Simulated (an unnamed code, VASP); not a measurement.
# Si2Ni in two plane-wave programs, part 2 of 2

One calculation is typed for both programs; each brings its own data sets. How far apart do they land? The structure shown is the end of the unnamed-code relaxation below.

VASP 6.6.1 and the unnamed code.

So far. Step 3 (VASP: single point, PBEsol, pair 1): The run ends at a pressure of -0.07 GPa.

## 6. VASP: single point, PBEsol, pair 2

Level of this step: PBEsol, no spin polarisation; plane waves and PAW (Ni, Si) (VASP).

The same cell, functional, mesh and smearing now go to VASP, with its own data sets.

INCAR

```
SYSTEM = Si2Ni
PREC = Accurate
ENCUT = 600
EDIFF = 1E-06
NELM = 120
ISMEAR = -1
SIGMA = 0.05
LREAL = .FALSE.
ALGO = Normal
GGA = PS
NBANDS = 24
LASPH = .TRUE.
LORBIT = 11
LWAVE = .FALSE.
LCHARG = .FALSE.
ISIF = 2
GGA_COMPAT = .FALSE.
KPAR = 2
```

POSCAR

```
Si2Ni
1.0
    3.7768312963      0.0000000000      0.0000000000
    0.0000000000      3.7768312963      0.0000000000
    0.0000000000      0.0000000000      5.4986761800
Ni Si
2 4
Direct
    0.0000000000      0.0000000000      0.0000000000
    0.5000000000      0.5000000000      0.5000000000
    0.5000000000      0.0000000000      0.2500000000
    0.5000000000      0.0000000000      0.7500000000
    0.0000000000      0.5000000000      0.7500000000
    0.0000000000      0.5000000000      0.2500000000
```

KPOINTS

```
Automatic mesh
0
Gamma
11 11 8
0 0 0
```

Potentials, in the order of the species: Ni and Si (PBE family, release 64).

Started as:

```console
> mpirun -np 2 vasp_std
```

Numbers of over 12 decimals in the logs are rounded to 6 here.

The log of the run:

```text
[banner, memory and clock lines left out]
running    2 mpi-ranks, on    1 nodes
[...]
[... a notice as in an earlier step ...]

 LDA part: xc-table for (Slater+PW92), standard interpolation
 POSCAR, INCAR and KPOINTS ok, starting setup
[...]
entering main loop
       N       E                     dE             d eps       ncg     rms          rms(c)
DAV:   1     0.204240599682E+03    0.20424E+03   -0.16998E+04  5040   0.175E+03
DAV:   2    -0.267551606293E+02   -0.23100E+03   -0.22226E+03  5080   0.335E+02
DAV:   3    -0.420763738827E+02   -0.15321E+02   -0.14943E+02  6592   0.980E+01
DAV:   4    -0.425083639043E+02   -0.43199E+00   -0.43106E+00  5880   0.159E+01
[...]
DAV:  13    -0.379593424507E+02    0.30303E-04   -0.27475E-04  7032   0.311E-01    0.223E-02
DAV:  14    -0.379593412577E+02    0.11930E-05   -0.26700E-05  7184   0.801E-02    0.417E-03
DAV:  15    -0.379593413437E+02   -0.85998E-07   -0.58514E-07  3720   0.610E-03
   1 F= -.37959341E+02 E0= -.37952885E+02  d E =-.129129E-01
```

From OUTCAR (step 6):

```text
  Total        0.0454918      0.0454918     -0.6137729      0.0000000     -0.0000000      0.0000000
  in kB        0.9292448      0.9292448    -12.5373267      0.0000000     -0.0000000      0.0000000
  external PRESSURE =      -3.5596124 kB  Pullay stress =       0.0000000 kB

 POSITION                                       TOTAL-FORCE (eV/Angst)
 -----------------------------------------------------------------------------------
      0.00000      0.00000      0.00000         0.000000      0.000000     -0.000000
      1.88842      1.88842      2.74934        -0.000000     -0.000000      0.000000
      1.88842      0.00000      1.37467         0.000000      0.000000     -0.000000
      1.88842      0.00000      4.12401         0.000000      0.000000     -0.000000
      0.00000      1.88842      4.12401        -0.000000      0.000000     -0.000000
      0.00000      1.88842      1.37467         0.000000     -0.000000     -0.000000
 -----------------------------------------------------------------------------------
    total drift:                                0.000000      0.000000      0.000000

  FREE ENERGIE OF THE ION-ELECTRON SYSTEM (eV)
  ---------------------------------------------------
  free  energy   TOTEN  =       -37.9593413437 eV

  energy  without entropy=      -37.9464284436  energy(sigma->0) =      -37.95288489

[... 1 part as in an earlier step ...]

[... 2 further parts left out ...]
[key lines of the parts left out:]
E-fermi :  10.4513
```

The run ends at a pressure of -0.36 GPa.

## 7. Comparison

What differs besides the data sets and the points named for the pairs above, as far as they apply: the data sets hold 52 valence electrons in the unnamed code (on its PAW soft_1 files) and 36 in VASP. Total energies have different zeros and are not compared.

Compared:

```tsv
quantity	unnamed code	VASP	difference
pressure (GPa)	-0.46	-0.36	-0.11
```

## 8. The unnamed code: relaxation, PBEsol

This run makes the geometry at which the two programs are then compared. The cell compared in this pair holds 78.61 Å³, against 78.44 Å³ for the pair before.

The structure compared here is the end of the unnamed-code relaxation.

input.yaml

```yaml
crystal:
  lattice:
    - [3.7833236525, 0.0, 0.0]
    - [0.0, 3.7833236525, 0.0]
    - [0.0, 0.0, 5.55258477]
  atoms:
    - { symbol: Ni, position: [0.0, 0.0, 0.0] }
    - { symbol: Ni, position: [0.5, 0.5, 0.5] }
    - { symbol: Si, position: [0.5, 0.0, 0.25] }
    - { symbol: Si, position: [0.5, 0.0, 0.75] }
    - { symbol: Si, position: [0.0, 0.5, 0.75] }
    - { symbol: Si, position: [0.0, 0.5, 0.25] }
kpoints:
  mp_grid: { grid: [11, 11, 8] }
scf:
  occupations: { method: fermi_dirac, width: 0.05 }
hamiltonian:
  xc: pbesol
  pseudopotentials: { kind: paw, paw: { folder: soft_1 }, xc_functional: pbe }
basis:
  ecutwfc: 600
output:
  forces: true
  stress: true
relax:
  f_tol: 0.005
  max_steps: 70
  cell: { stress_tol: 0.02, p_target: 0, fix: [c, alpha, beta, gamma] }
```

Started as:

```console
> dft run input.yaml --threads 4 --pin off --max-ram 10240MiB --backend cpu --events-out ev --progress --plain --runs-dir out
```

The log of the run:

```text
[...]
Crystal: 6 atoms, lattice volume = 79.477 Å³
Basis set: ecut = 600 eV, 2663 PW (Γ), exchange–correlation on 64×64×90 points (8 copies of the dense FFT grid, shifted against one another)
Bands: 32, of which v1, the nominal top of the filled ones, is band 26 counted from 1 (25 counted from 0)
Symmetry: 32 space group operations
[...]
k-points: 105 of 968
[...]
cell:  # Å, volume = 78.6097 Å³
    - [3.762621, 0, 0.0]
    - [0, 3.762621, 0.0]
    - [0.0, 0.0, 5.55258477]
  atoms:
    - { symbol: Ni, position: [0, 0, 0] }
    - { symbol: Ni, position: [0.500000, 0.500000, 0.5] }
    - { symbol: Si, position: [0.500000, 0, 0.25] }
    - { symbol: Si, position: [0.500000, 0, 0.750000] }
    - { symbol: Si, position: [0, 0.500000, 0.750000] }
    - { symbol: Si, position: [0, 0.500000, 0.25] }
[key lines of the parts left out:]
SCF converged after 9 iterations
Free energy (F): -14098.647598 eV
Fermi energy:    13.185673 eV
P = ⅓ Tr σ = -0.7919 GPa (-7.919 kbar)
```

Run time: 32 s. Hardware: 4 threads of Arm Neoverse V1, shared host; peak memory 0.67 GiB.

## 9. VASP: single point, PBEsol, pair 3

The same cell, functional, mesh and smearing now go to VASP, with its own data sets.

INCAR is that of step 6.

Edit POSCAR of step 6 so:

```diff
@@ -2,5 +2,5 @@
 1.0
-    3.7768312963      0.0000000000      0.0000000000
-    0.0000000000      3.7768312963      0.0000000000
-    0.0000000000      0.0000000000      5.4986761800
+    3.7626205770      0.0000000000      0.0000000000
+    0.0000000000      3.7626205770      0.0000000000
+    0.0000000000      0.0000000000      5.5525847700
 Ni Si
```

KPOINTS is that of step 6.

Started as:

```console
> mpirun -np 2 vasp_std
```

The log of the run:

```text
[... set-up lines as in an earlier step ...]
 entering main loop
       N       E                     dE             d eps       ncg     rms          rms(c)
DAV:   1     0.203704788490E+03    0.20370E+03   -0.17027E+04  5040   0.175E+03
DAV:   2    -0.264156233173E+02   -0.23012E+03   -0.22147E+03  5072   0.337E+02
DAV:   3    -0.420560344004E+02   -0.15640E+02   -0.15177E+02  6552   0.985E+01
DAV:   4    -0.424939844942E+02   -0.43795E+00   -0.43715E+00  5960   0.159E+01
[...]
DAV:  13    -0.379508029431E+02    0.31931E-04   -0.27516E-04  7128   0.312E-01    0.221E-02
DAV:  14    -0.379508019144E+02    0.10287E-05   -0.26388E-05  7112   0.778E-02    0.397E-03
DAV:  15    -0.379508020081E+02   -0.93745E-07   -0.59671E-07  3912   0.580E-03
   1 F= -.37950802E+02 E0= -.37944343E+02  d E =-.129190E-01
```

OUTCAR, selected parts (step 9):

```text
  Total        0.0391465      0.0391465     -1.0943235      0.0000000      0.0000000     -0.0000000
  in kB        0.7978618      0.7978618    -22.3038720      0.0000000      0.0000000     -0.0000000
  external PRESSURE =      -6.9027161 kB  Pullay stress =       0.0000000 kB

 POSITION                                       TOTAL-FORCE (eV/Angst)
 -----------------------------------------------------------------------------------
      0.00000      0.00000      0.00000         0.000000      0.000000      0.000000
      1.88131      1.88131      2.77629        -0.000000      0.000000     -0.000000
      1.88131      0.00000      1.38815         0.000000     -0.000000      0.000000
      1.88131      0.00000      4.16444        -0.000000     -0.000000      0.000000
      0.00000      1.88131      4.16444        -0.000000     -0.000000      0.000000
      0.00000      1.88131      1.38815        -0.000000     -0.000000      0.000000
 -----------------------------------------------------------------------------------
    total drift:                                0.000000      0.000000      0.000000

  FREE ENERGIE OF THE ION-ELECTRON SYSTEM (eV)
  ---------------------------------------------------
  free  energy   TOTEN  =       -37.9508020081 eV

  energy  without entropy=      -37.9378830255  energy(sigma->0) =      -37.94434252

[... 1 part as in an earlier step ...]

[... 2 further parts left out ...]
[key lines of the parts left out:]
E-fermi :  10.4184
```

The run ends at a pressure of -0.69 GPa.

## 10. Differences

What differs besides the data sets and the points named for the pairs above, as far as they apply: the data sets hold 52 valence electrons in the unnamed code (on its PAW soft_1 files) and 36 in VASP. Total energies have different zeros and are not compared.

The two programs side by side:

```tsv
quantity	unnamed code	VASP	difference
pressure (GPa)	-0.79	-0.69	-0.10
```

## 11. Summary of results

* difference in pressure (single point, PBEsol, pair 1): -0.12 GPa
* difference in pressure (single point, PBEsol, pair 2): -0.11 GPa
* difference in pressure (single point, PBEsol, pair 3): -0.10 GPa

What this shows: The difference in pressure is -0.12 GPa (single point, PBEsol, pair 1), within the 1 GPa picked in this series as the mark of a large difference. The data sets hold unlike numbers of valence electrons (52 in the unnamed code and 36 in VASP), so part of the differences may come from the potentials. Such differences can come from data sets, numerical settings and the points named under the comparisons, not from the functional's error against experiment.

[Lines on the potential files, build, host, timing and source positions are cut from VASP's logs without a mark.]

[Logs are printed without paths, hosts, clocks, repeated set-up lines and the standing remarks that a program may print on its own settings, such as how far it seeks lower states.]

[Hosts, paths, dates, database ids (printed as entryN), source tags and the programs' standing remarks are cut or masked in the printed files.]

[VASP runs that did not converge can be left out without a line of their own.]
